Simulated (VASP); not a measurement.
# SnH₂IF: constrained RPA: how the levels kept from screening move one pair's Coulomb integrals

SnH₂IF, molecule in box, 5 atoms in the cell. PBE, constrained RPA for the effective Coulomb interaction; PAW potentials F_GW, Sn_d_GW, I_GW, H_GW (PBE set).

Room added around the molecule (Å): 8; Target states: HOMO and LUMO; Empty bands asked for: 412; Cutoff of the response function (eV): 80.

## Input

INCAR.step1:
```
  ENCUT = 490
  PREC = Accurate
  ISMEAR = -1
  SIGMA = 0.02
  LASPH = T
  EDIFF = 1E-7
  GGA = PE
  ALGO = Normal
  NELM = 150
  LWAVE = T
  LCHARG = F
```

INCAR.step2, as INCAR.step1 but for:
```
- NELM = 150
+ NELM = 40
+ NELMIN = 12
+ NBANDS = 427
+ LOPTICS = T
```

INCAR.step3:
```
  ENCUT = 490
  PREC = Accurate
  ISMEAR = -1
  SIGMA = 0.02
  LASPH = T
  GGA = PE
  ALGO = CRPA
  NBANDS = 428
  ENCUTGW = 80
  PRECFOCK = Fast
  LOCALIZED_BASIS = BLOCH
  LWAVE = F
  LCHARG = F
  NTARGET_STATES = 15 16
```

INCAR.step4, as INCAR.step3 but for:
```
+ NCRPA_BANDS = 15 16
```

INCAR.step5 to INCAR.step6 change the same tag again: NCRPA_BANDS = 14 15 16 17, 13 14 15 16 17 18.

KPOINTS:
```
k-points
0
Gamma
  1 1 1
```

POSCAR:
```
SnH2IF
1.0
   11.1800000000      0.0000000000      0.0000000000
    0.0000000000     11.3200000000      0.0000000000
    0.0000000000      0.0000000000     10.8300000000
F Sn I H
1 1 1 2
Direct
    0.3855679800      0.4973012300      0.6307248400
    0.4624195000      0.5065768600      0.4727285300
    0.6422137800      0.3532022900      0.4815096900
    0.3577862200      0.4617712000      0.3692751600
    0.5153175300      0.6467977100      0.4628024000
```

Commands (each step's output is kept before the next begins):
```
cat potpaw_PBE.64/F_GW/POTCAR potpaw_PBE.64/Sn_d_GW/POTCAR potpaw_PBE.64/I_GW/POTCAR potpaw_PBE.64/H_GW/POTCAR > POTCAR
cp INCAR.step1 INCAR
mpirun -np 4 vasp_std > vasp.out
cp INCAR.step2 INCAR
mpirun -np 4 vasp_std > vasp.out
cp INCAR.step3 INCAR
mpirun -np 4 vasp_std > vasp.out
rm WFULL*.tmp
cp INCAR.step4 INCAR
mpirun -np 4 vasp_std > vasp.out
rm WFULL*.tmp
cp INCAR.step5 INCAR
mpirun -np 4 vasp_std > vasp.out
rm WFULL*.tmp
cp INCAR.step6 INCAR
mpirun -np 4 vasp_std > vasp.out
```

## Result

- Smallest screened Coulomb mean in the table (eV): 6.03
- Largest (eV): 6.15

The same integrals with different levels kept from screening:

| Transitions left out of the screening | Number of target states | Screened Coulomb mean (eV) | Screened exchange between states (eV) | Bare exchange between states (eV) |
|---|---|---|---|---|
| nothing | 2 | 6.03 | 0.16 | 0.28 |
| HOMO and LUMO (bands 15 to 16) | 2 | 6.03 | 0.19 | 0.28 |
| HOMO-1 to LUMO+1 (bands 14 to 17) | 2 | 6.05 | 0.19 | 0.28 |
| HOMO-2 to LUMO+2 (bands 13 to 18) | 2 | 6.15 | 0.19 | 0.28 |

Target levels:

| Band | Energy (eV) | Occupation |
|---|---|---|
| 15 | -6.28 | 1.00 |
| 16 | -2.01 | 0.00 |

Limits: another level lies only 0.12 eV from the targets, so small changes of the settings can swap it in.

VASP 6.6.1 took 331 s on 4 cores (AMD EPYC 9R45 (Zen 5)), a shared host.
